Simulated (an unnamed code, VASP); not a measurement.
# Cross-check of Rb2SiCl3F3 between VASP and the unnamed code, part 2 of 2

Aim: how closely do two programs agree when they are given the same cell, functional and k mesh? The cell is invented: As first built, before any earlier steps moved the atoms or strained the cell (in the runner's words): Cl for half of the F in the Rb2SiF6 structure of space group Fm-3m. It may not be a known or stable phase. The two relaxations start from unlike cells of this crystal (the structure described is the unnamed code's start), so only their ends are compared.

VASP 6.6.1 and the unnamed code.

So far: Set-up; VASP: relaxation of cell and atoms, PBE.

## (3) the unnamed code: relaxation of cell and atoms, PBE

Level of this step: the unnamed code beside VASP: Kohn-Sham DFT, plane waves, PBE (unnamed code).

The unnamed code runs on its default PAW (the set named soft_2) files.

Its own start cell and the same functional, mesh and smearing now go to the unnamed code, which takes its cutoff from its data sets.

input.yaml

```yaml
crystal:
  lattice:
    - [0.0, 4.4550661272, 4.4550661272]
    - [4.4550661272, 0.0, 4.4550661272]
    - [4.4550661272, 4.4550661272, 0.0]
  atoms:
    - { symbol: Rb, position: [0.75, 0.75, 0.75] }
    - { symbol: Rb, position: [0.25, 0.25, 0.25] }
    - { symbol: Si, position: [0.0, 0.0, 0.0] }
    - { symbol: F, position: [0.79622617, 0.20377383, 0.79622617] }
    - { symbol: Cl, position: [0.20377383, 0.20377383, 0.79622617] }
    - { symbol: F, position: [0.79622617, 0.79622617, 0.20377383] }
    - { symbol: Cl, position: [0.20377383, 0.79622617, 0.20377383] }
    - { symbol: Cl, position: [0.20377383, 0.79622617, 0.79622617] }
    - { symbol: F, position: [0.79622617, 0.20377383, 0.20377383] }
kpoints:
  mp_grid: { grid: [4, 4, 4] }
scf:
  occupations: { method: gaussian, width: 0.03 }
hamiltonian:
  xc: pbe
output:
  forces: true
  stress: true
relax:
  f_tol: 0.02
  max_steps: 60
  cell: {}
```

Run with:

```sh
$ dft run input.yaml --threads 2 --pin off --max-ram 4096MiB --backend cpu --events-out ev --progress --plain --runs-dir out
```

Numbers of over 12 decimals in the logs are rounded to 6 here.

The log of the run:

```text
Engine: dft, aarch64-unknown-linux-gnu
Pseudopotentials: kind: paw
Pseudopotential: Rb, paw, valence charge 9, recommended cutoff 420 eV (normal), Rb.paw
Pseudopotential: Si, paw, valence charge 4, recommended cutoff 420 eV (normal), Si.paw
Pseudopotential: F, paw, valence charge 7, recommended cutoff 420 eV (normal), F.paw
Pseudopotential: Cl, paw, valence charge 7, recommended cutoff 420 eV (normal), Cl.paw
Functional definition: PBE
  parameter kappa = 0.804
  parameter beta = 0.066725
  exchange = pbe_x(kappa = kappa, mu = beta*pi^2/3)
  correlation = pbe_c(beta = beta)
Crystal: 9 atoms, lattice volume = 176.845 Å³
Basis set: ecut = 420 eV, 3479 PW (Γ), exchange–correlation on 90×90×90 points (8 copies of the dense FFT grid, shifted against one another)
Bands: 41, of which v1, the nominal top of the filled ones, is band 32 counted from 1 (31 counted from 0)
Symmetry: 6 space group operations
Space group: R3m (ITA 160), of the structure as read, at distance tolerance 5.6e-5 Å
k-points: 13 of 64 (time reversal used)
Non-local potential: Rb, projectors of the file, l = 0: 3, l = 1: 2, l = 2: 2
Non-local potential: Si, projectors of the file, l = 0: 2, l = 1: 2, l = 2: 2
Non-local potential: F, projectors of the file, l = 0: 2, l = 1: 2, l = 2: 1
Non-local potential: Cl, projectors of the file, l = 0: 2, l = 1: 2, l = 2: 2
PAW form: soft (Blöchl's): semilocal exchange-correlation on the pseudo side does not see the compensation charge
PAW one-centre angular grid: Rb, 110 points (default); XC on 64 Gauss nodes
PAW one-centre angular grid: Si, 110 points (default); XC on 64 Gauss nodes
PAW one-centre angular grid: F, 110 points (default); XC on 64 Gauss nodes
PAW one-centre angular grid: Cl, 110 points (default); XC on 64 Gauss nodes
Initial density: superposition of atomic densities (neutral atoms: chi_scale 0, normalization atom), corrected by the library's trained network
Initial wavefunctions: pseudopotential atomic-orbital guess
Functional: x = pbe(κ = 0.804, μ = 0.219515), c = pbe(β = 0.066725)
SCF iter   1: F=—  HF=-12840.399106 eV  |F-HF|=—  |Δ(HF+E_count)|=         —  Δρ=3.16e-3  dr2=1.79e-2  ethr=1.77e-3  ⟨swp⟩=8.9  Hψ=2994  notcnv=0  defer=2
preconditioner: auto → Resta (q_TF=auto, 2.303 Å⁻¹)  ε∞=3.0  [insulator: Δε(μ)=5.800 eV  Ē_g=15.249 eV  σ=0.030 eV  W_gap=1.00  n_scr=26 (ndim 8)  ℏωp=21.6 eV  f_vac=0.113  D(μ)=0.00/eV (n_scr^D=0)  ε∞_Penn≈3.0]
SCF iter   2: F=—  HF=-12840.385701 eV  |F-HF|=—  |Δ(HF+E_count)|=   1.34e-2  Δρ=1.38e-3  dr2=3.98e-3  ethr=2.79e-5  ⟨swp⟩=2.2  Hψ=962  notcnv=0  defer=36
SCF iter   3: F=—  HF=-12840.384325 eV  |F-HF|=—  |Δ(HF+E_count)|=   1.38e-3  Δρ=5.62e-4  dr2=9.04e-4  ethr=6.22e-6  ⟨swp⟩=2.0  Hψ=698  notcnv=0  defer=36
SCF iter   4: F=—  HF=-12840.384354 eV  |F-HF|=—  |Δ(HF+E_count)|=   2.85e-5  Δρ=1.47e-4  dr2=7.92e-5  ethr=1.41e-6  ⟨swp⟩=2.0  Hψ=729  notcnv=0  defer=36
SCF iter   5: F=—  HF=-12840.384478 eV  |F-HF|=—  |Δ(HF+E_count)|=   1.24e-4  Δρ=1.27e-4  dr2=2.51e-5  ethr=1.24e-7  ⟨swp⟩=2.2  Hψ=880  notcnv=0  defer=36
SCF iter   6: F=—  HF=-12840.384472 eV  |F-HF|=—  |Δ(HF+E_count)|=   6.16e-6  Δρ=2.93e-5  dr2=1.83e-6  ethr=3.92e-8  ⟨swp⟩=2.0  Hψ=885  notcnv=0  defer=36
SCF iter   7: F=-12840.384472 eV  HF=-12840.384472 eV  |F-HF|=2.19e-8  |Δ(HF+E_count)|=   4.49e-7  Δρ=5.29e-6  dr2=8.93e-8  ethr=1.56e-10  ⟨swp⟩=3.8  Hψ=2335  notcnv=0
SCF 1 converged in 7 iterations: F = -12840.384472 eV  dr2 = 8.93e-8
  greatest PAW one-centre occupation: 0.973 electrons in one spin orbital (limit 2), on the Rb atom at site 1 (counted from 0), in its partial waves of l = 0
relax step   1: F+E_penalty+E_count = -12840.38447232 eV  Δ(F+E_penalty+E_count) = +0.000e0 eV  max|allowed force component| = 1.221e1 eV/Å  Δτ_max = 0.0000 Å  P = +22.532 GPa  Ω = 176.845 Å³  (7 SCF iters, dr2 threshold 1.00e-7 eV, accepted)
[...]
relax step  16: F+E_penalty+E_count = -12846.72345438 eV  Δ(F+E_penalty+E_count) = -2.443e-2 eV  max|allowed force component| = 1.238e-2 eV/Å  Δτ_max = 0.0000 Å  P = +0.076 GPa  Ω = 226.217 Å³  stress off target by 9.62e-2 GPa  SCF on the basis re-selected at this cell (its energy is not comparable with the rows above)  (7 SCF iters)
[...]
relax step  17: F+E_penalty+E_count = -12846.72272050 eV  Δ(F+E_penalty+E_count) = +7.339e-4 eV  max|allowed force component| = 8.267e-3 eV/Å  Δτ_max = 0.0041 Å  P = +0.013 GPa  Ω = 227.319 Å³  energy of the carried Pulay correction = -1.104e-3 eV  (6 SCF iters, dr2 threshold 2.32e-8 eV, accepted)
[...]
relax step  18: F+E_penalty+E_count = -12846.72373354 eV  Δ(F+E_penalty+E_count) = -1.013e-3 eV  max|allowed force component| = 8.121e-3 eV/Å  Δτ_max = 0.0000 Å  P = +0.016 GPa  Ω = 227.319 Å³  stress off target by 1.68e-2 GPa  SCF on the basis re-selected at this cell (its energy is not comparable with the rows above)  (5 SCF iters)
basis re-selected at this cell: Δ(F+E_penalty+E_count) = -1.013e-3 eV, ΔP = +0.003 GPa vs the last step (what re-selecting the basis moved, of the pressure what is left beyond the Pulay correction that the steps carried, after the strain that the cell walked since its last selection, with what the two solves' SCF thresholds leave and, on support functions, any second-order correction that the steps lacked; it is no m [...]
SCF converged after 5 iterations
Free energy (F): -12846.723734 eV
Harris-Foulkes:  -12846.723734 eV  (|F-HF|=3.27e-11)
Internal energy: -12846.723734 eV  (E = F + TS)
E sigma→0 (E₀):  -12846.723734 eV
Fermi energy:    3.345460 eV
--- Per-component energies (eV) ---
  E_band       = -432.276965
  E_kinetic    = 1537.758953
  E_local      = -4643.574922  (includes V_loc(G=0)·N_el)
  E_nonlocal   = 672.843473
  E_hartree    = 1631.945791
  E_xc         = -880.227338
  E_vxc        = -997.764956  (∫ρ·V_xc dr)
  E_paw        = -8328.260004  (= ΣΔE_a)
  E_vpaw       = -265.437619  (= ΣTr[D̂ρ^β])
  E_aug_tail   = 0.006437  (compensation charges beyond the density's cutoff)
  E_ewald      = -2837.216123
  E_smearing   = -0.000000  (= −TS)
  E_closure    = -0.000000  (closes the sum)
  Σ components = -12846.723734   (vs F -12846.723734, Δ=0.00e0)
--- Forces (eV/Å), atoms counted from 1 ---
  atom   1  Rb     0.00137310    -0.00137310    -0.00137310
  atom   2  Rb    -0.00018277     0.00018277     0.00018277
  atom   3  Si     0.00812104    -0.00812104    -0.00812104
  atom   4  F     -0.00146583    -0.00136281     0.00146583
  atom   5  Cl    -0.00463723     0.00463723    -0.00152994
  atom   6  F     -0.00146583     0.00146583    -0.00136281
  atom   7  Cl    -0.00463723    -0.00152994     0.00463723
  atom   8  Cl     0.00152994     0.00463723     0.00463723
  atom   9  F      0.00136281     0.00146583     0.00146583
  max |Σ_I F_I| component: 1.98e-6 eV/Å
--- Stress (GPa, compression-positive) ---
        0.015616       0.001167       0.001167
        0.001167       0.015616      -0.001167
        0.001167      -0.001167       0.015616
  P = ⅓ Tr σ = 0.0156 GPa (0.156 kbar)
--- Relaxed structure (15 steps of the walk, 15 accepted, 3 SCFs on fresh bases) ---
  F+E_penalty+E_count = -12846.72373354 eV   max|allowed force component| = 8.121e-3 eV/Å   (the final SCF, on the basis selected at the relaxed cell)
  cell:  # Å, volume = 227.3186 Å³
    - [0.163063, 4.763828, 4.763828]
    - [4.926892, -5.551115123125783e-17, 4.926892]
    - [4.926892, 4.926892, -9.71445146547012e-17]
  atoms:
    - { symbol: Rb, position: [0.743307, 0.752231, 0.752231] }
    - { symbol: Rb, position: [0.266877, 0.244374, 0.244374] }
    - { symbol: Si, position: [-0.035881, 0.011960, 0.011960] }
    - { symbol: F, position: [0.793435, 0.185350, 0.835864] }
    - { symbol: Cl, position: [0.215130, 0.233322, 0.775774] }
    - { symbol: F, position: [0.793435, 0.835864, 0.185350] }
    - { symbol: Cl, position: [0.215130, 0.775774, 0.233322] }
    - { symbol: Cl, position: [0.215130, 0.775774, 0.775774] }
    - { symbol: F, position: [0.793435, 0.185350, 0.185350] }
```

Wall time 76 s (2 threads of Arm Neoverse V1, shared host); peak memory 0.49 GiB.

Reading the cycles: dr2 is the Hartree energy of the density residual (eV), the measure of convergence; HF is the Harris–Foulkes estimate of the energy, which meets the free energy F at convergence.

## (4) Comparison

Known differences besides the potentials themselves: the cutoff is 420 eV in the unnamed code and 600 eV in VASP; the unnamed code adds a Pulay correction to the stress that steers its cell, VASP none. Total energies have different zeros and are not compared.

Compared:

| quantity | unnamed code | VASP | difference |
| --- | --- | --- | --- |
| volume (Å³) | 227.32 | 225.25 | +0.92 % |
| edge a after relaxation, in the typed setting (Å) | 6.739 | 6.725 | +0.21 % |
| edge b after relaxation, in the typed setting (Å) | 6.968 | 6.939 | +0.41 % |

## (5) Results

```json
{
  "difference in volume (relaxation of cell and atoms, PBE)": "0.92 %"
}
```

In words: The difference in volume is 0.92 % (relaxation of cell and atoms, PBE), within the 1.2 % picked in this series as the mark of a large difference, as far as the stopping tolerances let one tell. Such differences can come from data sets, numerical settings and the points named under the comparisons, not from the functional's error against experiment.

[Lines on the potential files, build, host, timing and source positions are cut from VASP's logs without a mark.]

[Logs are printed without paths, hosts, clocks, repeated set-up lines and the standing remarks that a program may print on its own settings, such as how far it seeks lower states.]

[Hosts, paths, dates, database ids (printed as entryN), source tags and the programs' standing remarks are cut or masked in the printed files.]

[VASP runs that did not converge can be left out without a line of their own.]
